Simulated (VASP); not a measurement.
# YCu (Fm-3m) in VASP: a series of runs

The runs below take YCu through relaxation of cell and atoms, single point, with PBE.

Program: VASP 6.6.1. These are calculated values, not measurements. Logs are shortened: lines on timing, memory, paths and dates and some standing lists are left out, and cuts for length are marked.

### 1 The cell of the first run

The structure is cubic, space group Fm-3m (No. 225). The conventional cell has a = 5.763 Å, b = 5.763 Å, c = 5.763 Å, α = 90.00°, β = 90.00°, γ = 90.00°. Within 3.8 Å of Y (site symmetry m-3m) lie 6 Cu at 2.88 Å. Cu (site symmetry m-3m) has 6 Y at 2.88 Å within 3.8 Å.

The cell was generated, and may not be a known phase.

### 2 Relaxation of cell and atoms, PBE

INCAR

```
SYSTEM = YCu
  ALGO = Normal
  EDIFF = 1E-7
  EDIFFG = -0.04
  ENCUT = 600
  GGA = PE
  GGA_COMPAT = .False.
  IBRION = 2
  ISIF = 3
  ISMEAR = 0
  LASPH = .True.
  LCHARG = .False.
  LREAL = .False.
  LWAVE = .False.
  NELM = 120
  NELMIN = 4
  NSW = 90
  PREC = Accurate
  SIGMA = 0.1
```

KPOINTS

```
k-points
0
Gamma
  6 6 6
  0 0 0
```

POSCAR

```
YCu
1.0
    0.0000000000      2.8814415914      2.8814415914
    2.8814415914      0.0000000000      2.8814415914
    2.8814415914      2.8814415914      0.0000000000
Y Cu
1 1
Direct
    0.5000000000      0.5000000000      0.5000000000
    0.0000000000      0.0000000000      0.0000000000
```

Potentials or basis: VASP PAW PBE potentials, release 64 (Y_sv, Cu).

Run with:

```bash
$ cat potpaw_PBE.64/Y_sv/POTCAR potpaw_PBE.64/Cu/POTCAR > POTCAR
$ mpirun -np 1 vasp_std > vasp.out
```

OUTCAR:

```text
SYSTEM = YCu
   EDIFF = 1E-7
   EDIFFG = -0.04
   ENCUT = 600
   GGA = PE
   IBRION = 2
   ISIF = 3
   ISMEAR = 0
   LASPH = .True.
   LREAL = .False.
   NELM = 120
   NELMIN = 4
   NSW = 90
   PREC = Accurate

 ion  position               nearest neighbor table
   1  0.500  0.500  0.500-   2 2.88   2 2.88   2 2.88   2 2.88   2 2.88   2 2.88
   2  0.000  0.000  0.000-   1 2.88   1 2.88   1 2.88   1 2.88   1 2.88   1 2.88

  LATTYP: Found a face centered cubic cell.
 ALAT       =     5.7628831828

  Lattice vectors:

 A1 = (   0.0000000000,   2.8814415914,   2.8814415914)
 A2 = (   2.8814415914,   0.0000000000,   2.8814415914)
 A3 = (   2.8814415914,   2.8814415914,   0.0000000000)

Analysis of symmetry for initial positions (statically):
=====================================================================
 Subroutine PRICEL returns:
 Original cell was already a primitive cell.

 Routine SETGRP: Setting up the symmetry group for a
 face centered cubic supercell.

 Subroutine GETGRP returns: Found 48 space group operations
 (whereof 48 operations were pure point group operations)
 out of a pool of 48 trial point group operations.

The static configuration has the point symmetry O_h .

Analysis of symmetry for dynamics (positions and initial velocities):
=====================================================================
 Subroutine PRICEL returns:
 Original cell was already a primitive cell.

 Routine SETGRP: Setting up the symmetry group for a
 face centered cubic supercell.

 Subroutine GETGRP returns: Found 48 space group operations
 (whereof 48 operations were pure point group operations)
 out of a pool of 48 trial point group operations.

The dynamic configuration has the point symmetry O_h .

 Subroutine INISYM returns: Found 48 space group operations
 (whereof 48 operations are pure point group operations),
 and found     1 'primitive' translations

----------------------------------------------------------------------------------------

                                     Primitive cell

  volume of cell :      47.8475

  direct lattice vectors                    reciprocal lattice vectors
     0.000000000  2.881441591  2.881441591    -0.173524253  0.173524253  0.173524253
     2.881441591  0.000000000  2.881441591     0.173524253 -0.173524253  0.173524253
     2.881441591  2.881441591  0.000000000     0.173524253  0.173524253 -0.173524253

  length of vectors
     4.074973778  4.074973778  4.074973778     0.300552823  0.300552823  0.300552823

  position of ions in fractional coordinates (direct lattice)
     0.500000000  0.500000000  0.500000000
     0.000000000  0.000000000  0.000000000

  ion indices of the primitive-cell ions
   primitive index   ion index
                 1           1
                 2           2

----------------------------------------------------------------------------------------

 KPOINTS: k-points

Automatic generation of k-mesh.
 Grid dimensions read from file:
 generate k-points for:    6    6    6

 Generating k-lattice:

  Cartesian coordinates                     Fractional coordinates (reciprocal lattice)
    -0.028920709  0.028920709  0.028920709     0.166666667  0.000000000  0.000000000
     0.028920709 -0.028920709  0.028920709     0.000000000  0.166666667  0.000000000
     0.028920709  0.028920709 -0.028920709     0.000000000  0.000000000  0.166666667

  Length of vectors
     0.050092137  0.050092137  0.050092137

  Shift w.r.t. Gamma in fractional coordinates (k-lattice)
     0.000000000  0.000000000  0.000000000

 Subroutine IBZKPT returns following result:
 ===========================================

 Found     16 irreducible k-points:

 Following reciprocal coordinates:
            Coordinates               Weight
  0.000000  0.000000  0.000000      1.000000
  0.166667  0.000000  0.000000      8.000000
  0.333333  0.000000  0.000000      8.000000
  0.500000  0.000000  0.000000      4.000000
  0.166667  0.166667  0.000000      6.000000
  0.333333  0.166667  0.000000     24.000000
[... 8 lines left out ...]
 -0.333333  0.333333  0.166667     24.000000
 -0.333333  0.500000  0.166667     12.000000
   k-points           NKPTS =     16   k-points in BZ     NKDIM =     16   number of bands    NBANDS=     15
   number of dos      NEDOS =    301   number of ions     NIONS =      2
   total plane-waves  NPLWV =  46656
   dimension x,y,z NGX =    36 NGY =   36 NGZ =   36
   dimension x,y,z NGXF=    72 NGYF=   72 NGZF=   72
   ions per type =               1   1
   NGX,Y,Z   is equivalent  to a cutoff of  14.69, 14.69, 14.69 a.u.
   NGXF,Y,Z  is equivalent  to a cutoff of  29.37, 29.37, 29.37 a.u.
 SYSTEM =  YCu
   PREC   = accura    normal or accurate (medium, high low for compatibility)
   ISTART =      0    job   : 0-new  1-cont  2-samecut
   ICHARG =      2    charge: 1-file 2-atom 10-const
   ISPIN  =      1    spin polarized calculation?
   LNONCOLLINEAR =      F non collinear calculations
   LSORBIT =      F    spin-orbit coupling
   LASPH  =      T    aspherical Exc in radial PAW
   ENCUT  =  600.0 eV  44.10 Ry    6.64 a.u.   8.14  8.14  8.14*2*pi/ulx,y,z
   NELM   =    120;   NELMIN=  4; NELMDL= -5     # of ELM steps
   EDIFF  = 0.1E-06   stopping-criterion for ELM
   LREAL  =      F    real-space projection
   EDIFFG = -.4E-01   stopping-criterion for IOM
   NSW    =     90    number of steps for IOM
   IBRION =      2    ionic relax: 0-MD 1-quasi-New 2-CG
   NFREE  =      1    steps in history (QN), initial steepest desc. (CG)
   ISIF   =      3    stress and relaxation
   ISYM   =      2    0-nonsym 1-usesym 2-fastsym
   POTIM  = 0.5000    time-step for ionic-motion
   TEBEG  =    0.0;   TEEND  =   0.0 temperature during run
   PSTRESS=    0.0 pullay stress
   NELECT =      22.0000    total number of electrons
   NUPDOWN=      -1.0000    fix difference up-down
   EMIN   =  10.00;   EMAX   =-10.00  energy-range for DOS
   EFERMI =   0.00;   METHOD = LEGACY
   ISMEAR =     0;   SIGMA  =   0.10  broadening in eV -4-tet -1-fermi 0-gaus
   EFERMI_NEDOS =   21; number of points for ismear=-14 and -15
   IALGO  =     38    algorithm
   IMIX   =      4    mixing-type and parameters
     AMIX     =   0.40;   BMIX     =  1.00
     AMIX_MAG =   1.60;   BMIX_MAG =  1.00
  volume/ion in A,a.u.               =      23.92       161.45
  Fermi-wavevector in a.u.,A,eV,Ry     =   1.263560  2.387782 21.722846  1.596584
  Thomas-Fermi vector in A             =   2.396911
   LORBIT       =      0    0 simple, 1 ext, 2 COOP (PROOUT), +10 PAW based schemes
   GGA     = PE    functional components
   LHFCALC =     F    Hartree Fock is set to
   AEXX    =    0.0000 exact exchange contribution
   IVDW    =     0    specifies the selected vdW correction
   LEPSILON=     F    determine dielectric tensor
   LRPA    =     F    only Hartree local field effects (RPA)
 conjugate gradient relaxation of ions
 non-spin polarized calculation
 Gauss-broadening in eV      SIGMA  =   0.10
  energy-cutoff  :      600.00
  volume of cell :       47.85
 maximum number of plane-waves:      1639
 NGX is ok and might be reduce to    36
   NGX = 17   NGY = 17   NGZ = 17

 number of electron      22.0000004 magnetization

 Free energy of the ion-electron system (eV)
  ---------------------------------------------------
  ext. energy  EPLUGINS =         0.00000000
  ---------------------------------------------------
  free energy    TOTEN  =       -10.24573830 eV

  energy without entropy =      -10.23801550  energy(sigma->0) =      -10.24187690

 E-fermi :   3.8382     XC(G=0):  -9.9976

 val. band max:        3.8114228131   @ k =  -0.3333   0.3333   0.1667
 cond. band min:       3.9717303474   @ k =  -0.3333   0.5000   0.1667
 fundamental gap:      0.1603075343
 Fermi energy:         3.8381858786

 k-point     1 :       0.0000    0.0000    0.0000
  band No.  band energies     occupation
      1     -39.1632      2.00000
      2     -19.0570      2.00000
      3     -19.0570      2.00000
      4     -19.0570      2.00000
      5      -2.2108      2.00000
      6       0.2733      2.00000
      7       0.2733      2.00000
      8       0.4079      2.00000
      9       0.4079      2.00000
     10       0.4079      2.00000
     11       5.8155      0.00000
     12       5.8155      0.00000
     13       5.8155      0.00000
     14       7.0754      0.00000
     15       7.0754      0.00000

 k-point     2 :       0.1667    0.0000    0.0000
  band No.  band energies     occupation
      1     -39.1601      2.00000
      2     -19.1016      2.00000
      3     -19.0639      2.00000
      4     -19.0639      2.00000
      5      -1.7421      2.00000
      6       0.3548      2.00000
      7       0.3548      2.00000
      8       0.4140      2.00000
      9       0.4785      2.00000
     10       0.4785      2.00000
     11       5.0359      0.00000
     12       5.6438      0.00000
     13       5.6438      0.00000
     14       6.5438      0.00000
     15       6.5438      0.00000

 k-point     3 :       0.3333    0.0000    0.0000
  band No.  band energies     occupation
      1     -39.1538      2.00000
      2     -19.1893      2.00000
      3     -19.0777      2.00000
      4     -19.0777      2.00000
      5      -0.4858      2.00000
      6       0.4720      2.00000
      7       0.5302      2.00000
      8       0.5302      2.00000
      9       0.6370      2.00000
     10       0.6370      2.00000
     11       3.3704      2.00000
     12       4.6602      0.00000
     13       4.6602      0.00000
     14       6.9585      0.00000
     15       6.9585      0.00000
[... 199 lines left out ...]
 k-point    15 :      -0.3333    0.3333    0.1667
  band No.  band energies     occupation
      1     -39.1479      2.00000
      2     -19.1902      2.00000
      3     -19.1462      2.00000
      4     -19.1083      2.00000
      5       0.4064      2.00000
      6       0.4421      2.00000
      7       0.4930      2.00000
      8       0.5828      2.00000
      9       0.7680      2.00000
     10       1.2345      2.00000
     11       2.7476      2.00000
     12       3.8114      1.29493
     13       4.6560      0.00000
     14       7.1674      0.00000
     15       7.7715      0.00000

 k-point    16 :      -0.3333    0.5000    0.1667
  band No.  band energies     occupation
      1     -39.1470      2.00000
      2     -19.1900      2.00000
      3     -19.1429      2.00000
      4     -19.1242      2.00000
      5       0.2472      2.00000
      6       0.3757      2.00000
      7       0.5313      2.00000
      8       0.6327      2.00000
      9       0.8001      2.00000
     10       0.8939      2.00000
     11       3.4958      2.00000
     12       3.9717      0.05894
     13       4.7778      0.00000
     14       7.7355      0.00000
     15       7.9151      0.00000

------------------------ aborting loop because EDIFF is reached ----------------------------------------

  FORCE on cell =-STRESS in cart. coord.  units (eV):
  Direction    XX          YY          ZZ          XY          YZ          ZX
  --------------------------------------------------------------------------------------
  -------------------------------------------------------------------------------------
  Total       -0.0599516     -0.0599516     -0.0599516     -0.0000000     -0.0000000      0.0000000
  in kB       -2.0074835     -2.0074835     -2.0074835     -0.0000000     -0.0000000      0.0000000
  external PRESSURE =      -2.0074835 kB  Pullay stress =       0.0000000 kB

 VOLUME and BASIS-vectors are now :
 -----------------------------------------------------------------------------
  energy-cutoff  :      600.00
  volume of cell :       47.85
      direct lattice vectors                 reciprocal lattice vectors
     0.000000000  2.881441591  2.881441591    -0.173524253  0.173524253  0.173524253
     2.881441591  0.000000000  2.881441591     0.173524253 -0.173524253  0.173524253
     2.881441591  2.881441591  0.000000000     0.173524253  0.173524253 -0.173524253

 POSITION                                       TOTAL-FORCE (eV/Angst)
 -----------------------------------------------------------------------------------
      2.88144      2.88144      2.88144        -0.000000      0.000000     -0.000000
      0.00000      0.00000      0.00000         0.000000     -0.000000      0.000000
 -----------------------------------------------------------------------------------
    total drift:                                0.000000      0.000000      0.000000

  FREE ENERGIE OF THE ION-ELECTRON SYSTEM (eV)
  ---------------------------------------------------
  free  energy   TOTEN  =       -10.2457382957 eV

  energy  without entropy=      -10.2380154973  energy(sigma->0) =      -10.24187690

 reached required accuracy - stopping structural energy minimisation
```

Run time: 19 s. Hardware: 1 thread of Intel Xeon 8481C, shared host; peak memory 0.23 GiB.

Results:

- Free energy: -10.2457 eV
- Pressure after relaxing: -0.2 GPa
- Band gap on the k mesh: zero (bands 11 and 12 overlap by 2.23 eV)

Final structure:
```xyz
2
Lattice="0.0000 2.8814 2.8814 2.8814 0.0000 2.8814 2.8814 2.8814 0.0000" Properties=species:S:1:pos:R:3 pbc="T T T"
Y     2.8814    2.8814    2.8814
Cu    0.0000    0.0000    0.0000
```

Levels at points of the mesh, in eV from the Fermi level:
```
           k point  band 9  band 10  band 11  band 12  band 13  band 14
(0.00, 0.00, 0.00)   -3.43    -3.43     1.98     1.98     1.98     3.24
(0.50, 0.00, 0.00)   -3.09    -2.61    -2.12     0.35     0.35     3.54
(0.50, 0.50, 0.00)   -3.04    -3.04    -0.42     0.60     3.33     3.33
```

Caveat: the relaxation stopped at its first step, so nothing moved.

[end of part 1 of 2]

The gap in the log of VASP goes by the Fermi energy; the results here count the filled bands.